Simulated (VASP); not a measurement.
These are PBEsol GGA, VASP's PBE PAW potentials (set 64) (plane waves; VASP 6.6.1) values and carry that method's errors.

VASP ran on this input.

File POSCAR:
```
InN
1
    0.0000000000     2.3277698609     2.3277698609
    2.3277698609    -0.0000000000     2.3277698609
    2.3277698609     2.3277698609     0.0000000000
In N
1 1
Direct
  1.0000000000   0.0000000000   0.0000000000
  0.2500000000   0.2500000000   0.2500000000
```

File KPOINTS:
```
Automatic
0
Gamma
13 13 13
0 0 0
```

### INCAR
```
ALGO=Normal
EDIFF=1E-6
EDIFFG=-0.02
ENCUT=620
GGA=PS
IBRION=2
ISIF=3
ISMEAR=1
LASPH=.TRUE.
LCHARG=.FALSE.
LMAXMIX=4
LREAL=.FALSE.
LWAVE=.FALSE.
NELM=100
NSW=40
PREC=Accurate
PSTRESS=450
SIGMA=0.1
SYSTEM=InN
```

POTCAR, in this order: In_d N (PBE.64 set). Program: vasp_std.

Unless said otherwise, spin-orbit coupling is left out, though it shifts the bands of the heavy elements here.

Question: What does the run give for the energy per atom (σ→0) and band gap (on the k-mesh)?

Answer: 
```json
{
  "energy per atom (σ→0)": "-5.441 eV/atom",
  "band gap (on the k-mesh)": "0.04 eV"
}
```

### OSZICAR
```
...
DAV:   6    -0.108941345542E+02    0.24765E+01   -0.69932E+00  3301   0.611E+01    0.740E+00
DAV:   7    -0.109121052400E+02   -0.17971E-01   -0.66645E-01  2184   0.881E+00    0.259E+00
DAV:   8    -0.108875355182E+02    0.24570E-01   -0.40908E-02  2639   0.296E+00    0.888E-01
DAV:   9    -0.108817551857E+02    0.57803E-02   -0.59948E-03  3330   0.201E+00    0.190E-01
DAV:  10    -0.108818298052E+02   -0.74620E-04   -0.73061E-04  2479   0.313E-01    0.112E-01
DAV:  11    -0.108818455062E+02   -0.15701E-04   -0.35510E-05  2626   0.615E-02    0.146E-02
DAV:  12    -0.108818454491E+02    0.57075E-07   -0.35974E-06  2452   0.417E-02
   1 F= -.37966465E+01 E0= -.37966785E+01  d E =-.379665E+01
```

The structure was generated: InN was put into the zinc blende type (F-43m), which need not be its known phase. It was relaxed first under an external pressure of 45 GPa. F and E0 in the last line of OSZICAR include the pressure–volume term; the energy per atom above leaves it out.
